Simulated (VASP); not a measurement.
# C4SH4 in VASP: settings compared

Aim: see how the results for C4SH4 move with the level of theory and the settings. Levels: rev-vdW-DF2, LDA, PBEsol, PBE+D3, PBE+D4. Tasks: single point.

All numbers are computed with VASP 6.6.1; they aren't measurements. Logs are shortened: lines on timing, memory, paths and dates and some standing lists are left out, and cuts for length are marked.

## Step 1: Starting point

The cell holds a molecule in a box, 9 atoms: a = 14.657 Å, b = 15.157 Å, c = 15.657 Å, α = 90.00°, β = 90.00°, γ = 90.00°.

## Step 2: Single point, rev-vdW-DF2

INCAR reads:

```
AGGAC = 0.0
ALGO = Normal
EDIFF = 1E-6
ENCUT = 400
GGA = MK
ISIF = 2
ISMEAR = 0
ISYM = 0
LASPH = True
LCHARG = False
LREAL = False
LUSE_VDW = True
LWAVE = False
NBANDS = 23
NELM = 80
PARAM1 = 0.1234
PARAM2 = 0.711357
PREC = Accurate
SIGMA = 0.01
ZAB_VDW = -1.8867
```

KPOINTS reads:

```
k-points
0
Gamma
  1 1 1
```

POSCAR reads:

```
H4C4S                                   
1.0
   14.6568420615      0.0000000000      0.0000000000
    0.0000000000     15.1568420615      0.0000000000
    0.0000000000      0.0000000000     15.6568420615
  C               S               H             
     4     1     4
Selective dynamics
Direct
     0.5057938058999980    0.5069026910000005    0.5631214570000012   F   F   F
     0.4586770676254857    0.4510265589835574    0.5049505989263923   T   T   T
     0.4733365633051830    0.4743542444996555    0.4211234438815576   T   T   T
     0.5552553432598213    0.5714943980724055    0.5224175767441773   T   T   T
     0.5442514744483123    0.5640146517398367    0.4136095108973717   T   T   T
     0.5033387435848701    0.4997669342981055    0.6323567003403293   T   T   T
     0.4157047396401132    0.3958463685851026    0.5241017872773449   T   T   T
     0.4463569842203433    0.4437739722744350    0.3636844048469060   T   T   T
     0.5973254357549036    0.6227872390220651    0.5506576808914280   T   T   T
```

Potentials or basis: VASP PAW PBE potentials, release 64 (C, S, H).

Launch:

```
> cat potpaw_PBE.64/C/POTCAR potpaw_PBE.64/S/POTCAR potpaw_PBE.64/H/POTCAR > POTCAR
> mpirun -np 4 vasp_gam > vasp.out
```

OUTCAR:

```text
EDIFF = 1E-6
   ENCUT = 400
   GGA = MK
   ISIF = 2
   ISMEAR = 0
   ISYM = 0
   LASPH = True
   LREAL = False
   NELM = 80
   PREC = Accurate

 ion  position               nearest neighbor table
   1  0.506  0.507  0.563-   6 1.09   4 1.37   2 1.42
   2  0.459  0.451  0.505-   7 1.09   3 1.38   1 1.42
   3  0.473  0.474  0.421-   8 1.09   2 1.38   5 1.71
   4  0.555  0.571  0.522-   9 1.09   1 1.37   5 1.71
   5  0.544  0.564  0.414-   3 1.71   4 1.71
   6  0.503  0.500  0.632-   1 1.09
   7  0.416  0.396  0.524-   2 1.09
   8  0.446  0.444  0.364-   3 1.09
   9  0.597  0.623  0.551-   4 1.09

IMPORTANT INFORMATION: All symmetrisations will be switched off!
NOSYMM: (Re-)initialisation of all symmetry stuff for point group C_1.

----------------------------------------------------------------------------------------

                                     Primitive cell

  volume of cell :    3478.1900

  direct lattice vectors                    reciprocal lattice vectors
    14.656842062  0.000000000  0.000000000     0.068227521  0.000000000  0.000000000
     0.000000000 15.156842062  0.000000000     0.000000000  0.065976804  0.000000000
     0.000000000  0.000000000 15.656842062     0.000000000  0.000000000  0.063869840

  length of vectors
    14.656842062 15.156842062 15.656842062     0.068227521  0.065976804  0.063869840

  position of ions in fractional coordinates (direct lattice)
     0.505793806  0.506902691  0.563121457
     0.458677068  0.451026559  0.504950599
     0.473336563  0.474354244  0.421123444
     0.555255343  0.571494398  0.522417577
     0.544251474  0.564014652  0.413609511
     0.503338744  0.499766934  0.632356700
     0.415704740  0.395846369  0.524101787
     0.446356984  0.443773972  0.363684405
     0.597325436  0.622787239  0.550657681

  ion indices of the primitive-cell ions
   primitive index   ion index
                 1           1
                 2           2
                 3           3
                 4           4
                 5           5
                 6           6
                 7           7
                 8           8
                 9           9

----------------------------------------------------------------------------------------

 KPOINTS: k-points

Automatic generation of k-mesh.
 Grid dimensions read from file:
 generate k-points for:    1    1    1

 Generating k-lattice:

  Cartesian coordinates                     Fractional coordinates (reciprocal lattice)
     0.068227521  0.000000000  0.000000000     1.000000000  0.000000000  0.000000000
     0.000000000  0.065976804  0.000000000     0.000000000  1.000000000  0.000000000
     0.000000000  0.000000000  0.063869840     0.000000000  0.000000000  1.000000000

  Length of vectors
     0.068227521  0.065976804  0.063869840

  Shift w.r.t. Gamma in fractional coordinates (k-lattice)
     0.000000000  0.000000000  0.000000000

 Subroutine IBZKPT returns following result:
 ===========================================

 Found      1 irreducible k-points:

 Following reciprocal coordinates:
            Coordinates               Weight
  0.000000  0.000000  0.000000      1.000000
   k-points           NKPTS =      1   k-points in BZ     NKDIM =      1   number of bands    NBANDS=     24
   number of dos      NEDOS =    301   number of ions     NIONS =      9
   total plane-waves  NPLWV = ******
   dimension x,y,z NGX =    96 NGY =  100 NGZ =  108
   dimension x,y,z NGXF=   192 NGYF=  200 NGZF=  216
   ions per type =               4   1   4
   NGX,Y,Z   is equivalent  to a cutoff of  10.89, 10.97, 11.47 a.u.
   NGXF,Y,Z  is equivalent  to a cutoff of  21.78, 21.94, 22.94 a.u.
 SYSTEM =  unknown system
   PREC   = accura    normal or accurate (medium, high low for compatibility)
   ISTART =      0    job   : 0-new  1-cont  2-samecut
   ICHARG =      2    charge: 1-file 2-atom 10-const
   ISPIN  =      1    spin polarized calculation?
   LNONCOLLINEAR =      F non collinear calculations
   LSORBIT =      F    spin-orbit coupling
   LASPH  =      T    aspherical Exc in radial PAW
   ENCUT  =  400.0 eV  29.40 Ry    5.42 a.u.  23.90 24.72 25.53*2*pi/ulx,y,z
   NELM   =     80;   NELMIN=  2; NELMDL= -5     # of ELM steps
   EDIFF  = 0.1E-05   stopping-criterion for ELM
   LREAL  =      F    real-space projection
   EDIFFG = 0.1E-04   stopping-criterion for IOM
   NSW    =      0    number of steps for IOM
   IBRION =     -1    ionic relax: 0-MD 1-quasi-New 2-CG
   NFREE  =      0    steps in history (QN), initial steepest desc. (CG)
   ISIF   =      2    stress and relaxation
   ISYM   =      0    0-nonsym 1-usesym 2-fastsym
   POTIM  = 0.5000    time-step for ionic-motion
   TEBEG  =    0.0;   TEEND  =   0.0 temperature during run
   PSTRESS=    0.0 pullay stress
   NELECT =      26.0000    total number of electrons
   NUPDOWN=      -1.0000    fix difference up-down
   EMIN   =  10.00;   EMAX   =-10.00  energy-range for DOS
   EFERMI =   0.00;   METHOD = LEGACY
   ISMEAR =     0;   SIGMA  =   0.01  broadening in eV -4-tet -1-fermi 0-gaus
   EFERMI_NEDOS =   21; number of points for ismear=-14 and -15
   IALGO  =     38    algorithm
   IMIX   =      4    mixing-type and parameters
     AMIX     =   0.40;   BMIX     =  1.00
     AMIX_MAG =   1.60;   BMIX_MAG =  1.00
  volume/ion in A,a.u.               =     386.47      2608.00
  Fermi-wavevector in a.u.,A,eV,Ry     =   0.320097  0.604895  1.394081  0.102462
  Thomas-Fermi vector in A             =   1.206409
   LORBIT       =      0    0 simple, 1 ext, 2 COOP (PROOUT), +10 PAW based schemes
   GGA     = MK    functional components
   LHFCALC =     F    Hartree Fock is set to
   AEXX    =    0.0000 exact exchange contribution
   IVDW_NL    =     1    kernel type
   BPARAM     = 6.3000
   IVDW    =     0    specifies the selected vdW correction
   LEPSILON=     F    determine dielectric tensor
   LRPA    =     F    only Hartree local field effects (RPA)
 non-spin polarized calculation
 Gauss-broadening in eV      SIGMA  =   0.01
  energy-cutoff  :      400.00
  volume of cell :     3478.19
 maximum number of plane-waves:     31563
 NGX is ok and might be reduce to    96
   NGX = 47   NGY = 49   NGZ = 51

 number of electron      26.0000000 magnetization

 Free energy of the ion-electron system (eV)
  ---------------------------------------------------
  ext. energy  EPLUGINS =         0.00000000
  ---------------------------------------------------
  free energy    TOTEN  =       -48.21763187 eV

  energy without entropy =      -48.21763187  energy(sigma->0) =      -48.21763187

 E-fermi :  -5.7484     XC(G=0):  -0.6432

 val. band max:       -5.8004511497   @ k =   0.0000   0.0000   0.0000
 cond. band min:      -1.3344425092   @ k =   0.0000   0.0000   0.0000
 fundamental gap:      4.4660086405
 Fermi energy:        -5.7483977437

 k-point     1 :       0.0000    0.0000    0.0000
  band No.  band energies     occupation
      1     -21.8436      2.00000
      2     -18.1263      2.00000
      3     -17.7319      2.00000
      4     -13.7690      2.00000
      5     -13.5064      2.00000
      6     -12.5974      2.00000
      7      -9.9558      2.00000
      8      -9.5008      2.00000
      9      -9.4035      2.00000
     10      -9.2983      2.00000
     11      -8.3450      2.00000
     12      -6.1730      2.00000
     13      -5.8005      2.00000
     14      -1.3344      0.00000
     15      -0.6380      0.00000
     16      -0.4712      0.00000
     17       0.0268      0.00000
     18       0.0667      0.00000
     19       0.2170      0.00000
     20       0.2502      0.00000
     21       0.2818      0.00000
     22       0.3762      0.00000
     23       0.4286      0.00000
     24       0.4541      0.00000

------------------------ aborting loop because EDIFF is reached ----------------------------------------

  FORCE on cell =-STRESS in cart. coord.  units (eV):
  Direction    XX          YY          ZZ          XY          YZ          ZX
  --------------------------------------------------------------------------------------
  -------------------------------------------------------------------------------------
  Total       -0.8835982     -0.8085624     -0.8488761      0.1135711      0.0192465      0.0200858
  in kB       -0.4070166     -0.3724524     -0.3910223      0.0523149      0.0088656      0.0092522
  external PRESSURE =      -0.3901638 kB  Pullay stress =       0.0000000 kB

 VOLUME and BASIS-vectors are now :
 -----------------------------------------------------------------------------
  energy-cutoff  :      400.00
  volume of cell :     3478.19
      direct lattice vectors                 reciprocal lattice vectors
    14.656842062  0.000000000  0.000000000     0.068227521  0.000000000  0.000000000
     0.000000000 15.156842062  0.000000000     0.000000000  0.065976804  0.000000000
     0.000000000  0.000000000 15.656842062     0.000000000  0.000000000  0.063869840

 POSITION                                       TOTAL-FORCE (eV/Angst)
 -----------------------------------------------------------------------------------
      7.41334      7.68304      8.81670         0.005147      0.008466     -0.037394
      6.72276      6.83614      7.90593         0.046307      0.065363     -0.080460
      6.93762      7.18971      6.59346         0.006566      0.002179      0.111878
      8.13829      8.66205      8.17941        -0.039913     -0.052529      0.003937
      7.97701      8.54868      6.47582         0.004184      0.005025      0.000461
      7.37736      7.57489      9.90071        -0.002286     -0.003361      0.010964
      6.09292      5.99978      8.20578        -0.023343     -0.030317      0.008920
      6.54218      6.72621      5.69415        -0.018265     -0.021973     -0.025009
      8.75490      9.43949      8.62156         0.021601      0.027147      0.006703
 -----------------------------------------------------------------------------------
    total drift:                               -0.000258     -0.000011     -0.000121

  FREE ENERGIE OF THE ION-ELECTRON SYSTEM (eV)
  ---------------------------------------------------
  free  energy   TOTEN  =       -48.2176318714 eV

  energy  without entropy=      -48.2176318714  energy(sigma->0) =      -48.21763187

Total vdW correction in eV:      5.0515690
```

It took 13 min on 4 MPI ranks of Intel Xeon Platinum 8559C (Emerald Rapids), shared host; peak memory 1.8 GiB.

Results:

| Property | Result |
| --- | --- |
| Free energy | -48.2176 eV |
| Largest force | 0.114 eV/Å |
| Gap between the frontier levels | 4.47 eV |

Forces in eV/Å, atoms in the order of the input:
```
C    0.005  0.008 -0.037
C    0.046  0.065 -0.080
C    0.007  0.002  0.112
C   -0.040 -0.053  0.004
S    0.004  0.005  0.000
H   -0.002 -0.003  0.011
H   -0.023 -0.030  0.009
H   -0.018 -0.022 -0.025
H    0.022  0.027  0.007
```

Caveat: the cutoff is under 1.25 times the usual one of these potentials, so pressure, stress and relaxed cells hold a basis-set (Pulay) error; the PAW data sets were made with another functional, which shifts forces and pressure a little.

## Step 3: Single point, LDA

INCAR reads:

```
ALGO = Normal
EDIFF = 1E-6
ENCUT = 400
GGA = CA
ISIF = 2
ISMEAR = 0
ISYM = 0
LASPH = True
LCHARG = False
LREAL = False
LWAVE = False
NBANDS = 23
NELM = 80
PREC = Accurate
SIGMA = 0.01
```

KPOINTS is that of step 2.

POSCAR is that of step 2.

Potentials or basis: VASP PAW LDA potentials, release 64 (C, S, H).

Launch:

```
> cat potpaw_LDA.64/C/POTCAR potpaw_LDA.64/S/POTCAR potpaw_LDA.64/H/POTCAR > POTCAR
> mpirun -np 4 vasp_gam > vasp.out
```

It took 50 s on 4 MPI ranks of Intel Xeon Platinum 8559C (Emerald Rapids), shared host; peak memory 0.48 GiB.

It converged, with:

```
Free energy                     : -57.7593 eV
Largest force                   : 0.714 eV/Å
Gap between the frontier levels : 4.49 eV
```

Forces on the atoms (eV/Å):
```
C    0.011  0.050 -0.631
C    0.395  0.527 -0.222
C    0.262  0.309  0.570
C   -0.367 -0.460 -0.308
S   -0.261 -0.372  0.551
H   -0.001 -0.006  0.086
H   -0.068 -0.089  0.024
H   -0.045 -0.053 -0.105
H    0.074  0.094  0.034
```

Levels at points of the mesh, in eV from the valence-band top:
| k point | band 9 | band 10 | band 11 | band 12 | band 13 | band 14 | band 15 | band 16 | band 17 | band 18 |
| --- | --- | --- | --- | --- | --- | --- | --- | --- | --- | --- |
| (0.00, 0.00, 0.00) | -3.51 | -3.49 | -2.45 | -0.35 | 0.00 | 4.49 | 5.51 | 5.57 | 6.06 | 6.22 |

Caveat: the cutoff is under 1.25 times the usual one of these potentials, so pressure, stress and relaxed cells hold a basis-set (Pulay) error. LDA gaps usually lie below the measured ones, often by a third to a half.

## Step 4: Single point, PBEsol

Edit INCAR of step 3 so:

```diff
@@ -3,3 +3,3 @@
 ENCUT = 400
-GGA = CA
+GGA = PS
 ISIF = 2
```

KPOINTS is that of step 3.

POSCAR is that of step 3.

Potentials or basis: VASP PAW PBE potentials, release 64 (C, S, H).

Launch:

```
> cat potpaw_PBE.64/C/POTCAR potpaw_PBE.64/S/POTCAR potpaw_PBE.64/H/POTCAR > POTCAR
> mpirun -np 4 vasp_gam > vasp.out
```

Wall time 72 s (4 MPI ranks of Intel Xeon Platinum 8559C (Emerald Rapids), shared host); peak memory 0.63 GiB.

It converged, with:

```
Free energy                     : -55.5277 eV
Largest force                   : 0.324 eV/Å
Gap between the frontier levels : 4.51 eV
```

Forces on the atoms (eV/Å):
```
C   -0.022 -0.016 -0.235
C    0.169  0.225 -0.082
C    0.142  0.172  0.236
C   -0.142 -0.175 -0.189
S   -0.102 -0.146  0.221
H   -0.002 -0.007  0.094
H   -0.073 -0.095  0.027
H   -0.047 -0.054 -0.108
H    0.076  0.097  0.035
```

Levels at points of the mesh, in eV from the valence-band top:
```csv
k point,band 10,band 11,band 12,band 13,band 14,band 15,band 16,band 17
"(0.00, 0.00, 0.00)",-3.53,-2.49,-0.37,0.00,4.51,5.43,5.50,6.06
```

Caveat: the cutoff is under 1.25 times the usual one of these potentials, so pressure, stress and relaxed cells hold a basis-set (Pulay) error; the PAW data sets were made with another functional, which shifts forces and pressure a little. As with any semilocal functional, this PBEsol gap is likely too small.

[end of part 1 of 2]
